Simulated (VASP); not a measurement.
These are PBE GGA, VASP's PBE PAW potentials (set 64) (plane waves; VASP 6.6.1) values and carry that method's errors.

Input for VASP

File KPOINTS:
```
Automatic mesh
0
Gamma
5 5 1
0 0 0
```

### INCAR
```
SYSTEM  =  Al16
PREC  =  Normal; ENCUT  =  400; LREAL  =  .FALSE.
LASPH  =  .TRUE.
EDIFF  =  1E-6; NELM  =  100; NELMIN  =  4
ALGO  =  Normal
ISMEAR  =  1; SIGMA  =  0.1
GGA  =  PE
LWAVE  =  .FALSE.; LCHARG  =  .FALSE.; LORBIT  =  11
LVHAR  =  .TRUE.
DIPOL  =  0.5 0.5 0.5
LDIPOL  =  .TRUE.; IDIPOL  =  3
```

File POSCAR:
```
Al16
1
    5.7074358814     0.0000000000     0.0000000000
    0.0000000000     5.7074358814     0.0000000000
    0.0000000000     0.0000000000    20.0044478447
Al
16
Direct
  0.2500000000   0.2500000000   0.3431608875
  0.7500000000   0.2500000000   0.3431608875
  0.2500000000   0.7500000000   0.3431608875
  0.7500000000   0.7500000000   0.3431608875
  0.0000000000   0.0000000000   0.4480497389
  0.5000000000   0.0000000000   0.4480497389
  0.0000000000   0.5000000000   0.4480497389
  0.5000000000   0.5000000000   0.4480497389
  0.2500000000   0.2500000000   0.5519502611
  0.7500000000   0.2500000000   0.5519502611
  0.2500000000   0.7500000000   0.5519502611
  0.7500000000   0.7500000000   0.5519502611
  1.0000000000   0.0000000000   0.6568391125
  0.5000000000   0.0000000000   0.6568391125
  0.0000000000   0.5000000000   0.6568391125
  0.5000000000   0.5000000000   0.6568391125
```

POTCAR, in this order: Al (PBE.64 set). Program: vasp_std. Read from the step before: WAVECAR.

**Question.** Predict the energy per atom (σ→0), band gap (on the k-mesh).

**Answer.** 
```
Quantity                                                    Result
------------------------  ----------------------------------------
energy per atom (σ→0)                               -3.499 eV/atom
band gap (on the k-mesh)  none (metal, semimetal or under 0.01 eV)
```

OSZICAR:
```
       N       E                     dE             d eps       ncg     rms          rms(c)
DAV:   1    -0.559856157135E+02   -0.55986E+02   -0.80910E-05   424   0.297E-02    0.790E-03
DAV:   2    -0.559856098962E+02    0.58173E-05   -0.19234E-05   473   0.165E-02    0.356E-03
DAV:   3    -0.559856091674E+02    0.72881E-06   -0.55382E-06   415   0.740E-03    0.148E-03
DAV:   4    -0.559856092941E+02   -0.12665E-06   -0.63668E-07   209   0.335E-03
   1 F= -.55985609E+02 E0= -.55982018E+02  d E =-.107747E-01
```

The cell is a thin slab with vacuum, built from Al (fcc): (100) face.
